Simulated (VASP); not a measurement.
Output of a VASP run:

**OSZICAR**
```
       N       E                     dE             d eps       ncg     rms          rms(c)
DAV:   1     0.597820976739E+03    0.59782E+03   -0.35107E+04  2432   0.177E+03
DAV:   2    -0.540858443034E+02   -0.65191E+03   -0.63010E+03  3008   0.479E+02
DAV:   3    -0.100677572729E+03   -0.46592E+02   -0.46367E+02  3276   0.125E+02
DAV:   4    -0.102989519143E+03   -0.23119E+01   -0.23088E+01  4084   0.227E+01
DAV:   5    -0.103175284585E+03   -0.18577E+00   -0.18575E+00  3252   0.360E+00    0.523E+01
DAV:   6    -0.881735969608E+02    0.15002E+02   -0.75234E+01  2708   0.505E+01    0.207E+01
DAV:   7    -0.878950631298E+02    0.27853E+00   -0.39797E+00  2824   0.111E+01    0.122E+01
DAV:   8    -0.877916045280E+02    0.10346E+00   -0.59452E-01  3022   0.502E+00    0.111E+00
DAV:   9    -0.877857911725E+02    0.58134E-02   -0.49065E-02  3392   0.131E+00    0.307E-01
DAV:  10    -0.877851995446E+02    0.59163E-03   -0.96697E-03  2910   0.664E-01    0.115E-01
DAV:  11    -0.877853508499E+02   -0.15131E-03   -0.10321E-03  2852   0.205E-01    0.561E-02
DAV:  12    -0.877853819005E+02   -0.31051E-04   -0.13524E-04  3320   0.727E-02    0.114E-02
DAV:  13    -0.877853813464E+02    0.55410E-06   -0.11392E-05  3080   0.234E-02    0.335E-03
DAV:  14    -0.877853816415E+02   -0.29507E-06   -0.13031E-06  2866   0.690E-03    0.155E-03
DAV:  15    -0.877853816706E+02   -0.29157E-07   -0.19674E-07  1764   0.254E-03
   1 F= -.87785382E+02 E0= -.87785382E+02  d E =0.000000E+00
```

**OUTCAR**
```
------------------------ aborting loop because EDIFF is reached ----------------------------------------
  FORCE on cell =-STRESS in cart. coord.  units (eV):
  Direction    XX          YY          ZZ          XY          YZ          ZX
  --------------------------------------------------------------------------------------
  Total       -0.0143529     -0.0143529      0.0021495      0.0000000      0.0000000      0.0000000
  in kB       -0.2184899     -0.2184900      0.0327215      0.0000000      0.0000000      0.0000000
  external PRESSURE =      -0.1347528 kB  Pullay stress =       0.0000000 kB
  volume of cell :      105.25
      direct lattice vectors                 reciprocal lattice vectors
     2.571603831  1.484716570  4.594308150     0.194431193  0.112254896  0.072553535
    -2.571603831  1.484716570  4.594308150    -0.194431193  0.112254896  0.072553535
     0.000000000 -2.969432141  4.594308150     0.000000000 -0.224509792  0.072553559
  FREE ENERGIE OF THE ION-ELECTRON SYSTEM (eV)
  ---------------------------------------------------
  free  energy   TOTEN  =       -87.7853816706 eV

  energy  without entropy=      -87.7853816706  energy(sigma->0) =      -87.78538167

 total charge

# of ion       s       p       d       tot
------------------------------------------
    1        2.015   0.053   0.000   2.069
    2        2.015   0.053   0.000   2.069
    3        0.361   6.366   2.117   8.843
    4        0.361   6.366   2.117   8.843
    5        1.560   3.516   0.000   5.075
    6        1.560   3.516   0.000   5.075
    7        1.560   3.516   0.000   5.075
    8        1.560   3.516   0.000   5.075
    9        1.560   3.516   0.000   5.075
   10        1.560   3.516   0.000   5.075
--------------------------------------------------
tot         14.109  33.932   4.234  52.276

 Electric field gradients after diagonalization (V/A^2)
 (convention: |V_zz| > |V_xx| > |V_yy|)
----------------------------------------------------------------------
 ion       V_xx      V_yy      V_zz     asymmetry (V_yy - V_xx)/ V_zz
----------------------------------------------------------------------
   1      -0.225    -0.225     0.450       0.000
   2      -0.225    -0.225     0.450       0.000
   3     -13.566   -13.563    27.129       0.000
   4     -13.566   -13.563    27.129       0.000
   5     -15.645    -0.410    16.055       0.949
   6     -15.645    -0.410    16.055       0.949
   7     -15.645    -0.410    16.055       0.949
   8     -15.645    -0.410    16.055       0.949
   9     -15.645    -0.410    16.055       0.949
  10     -15.645    -0.410    16.055       0.949
```
(Selected blocks of OUTCAR.)

File POSCAR:
```
LiTaO3
1
    2.5716038307     1.4847165701     4.5943081498
   -2.5716038307     1.4847165701     4.5943081498
   -0.0000000000    -2.9694321408     4.5943081505
Li Ta O
2 2 6
Direct
  0.7172045848   0.7172045848   0.7172045848
  0.2172045848   0.2172045848   0.2172045848
  0.0013945205   0.0013945205   0.0013945205
  0.5013945205   0.5013945205   0.5013945205
  0.7750272543   0.3831778610   0.1350087793
  0.1350087793   0.7750272543   0.3831778610
  0.3831778610   0.1350087793   0.7750272543
  0.6350087793   0.8831778610   0.2750272543
  0.8831778610   0.2750272543   0.6350087793
  0.2750272543   0.6350087793   0.8831778610
```

Question: Write an INCAR and KPOINTS that could have produced this output.

Answer: This is not unique; one that fits is the input of the run itself, PBEsol GGA, plane waves, VASP's PBE PAW potentials (set 64).

**KPOINTS**
```
Automatic mesh
0
Gamma
6 6 6
0 0 0
```

### INCAR
```
SYSTEM = LiTaO3
PREC = Accurate; ENCUT = 520; LREAL = .FALSE.
LASPH = .TRUE.
EDIFF = 1E-7; NELM = 100; ALGO = Normal
LMAXMIX = 6
ISMEAR = -5
GGA = PS
ISIF = 2
LWAVE = .FALSE.; LCHARG = .TRUE.; LORBIT = 11
NEDOS = 601
LEFG = .TRUE.
```

POTCAR, in this order: Li_sv Ta_pv O (PBE.64 set). Program: vasp_std.

The structure comes from a computed database's LiTaO3 entry (R3c); how it stands against other phases isn't given here. It was relaxed first.
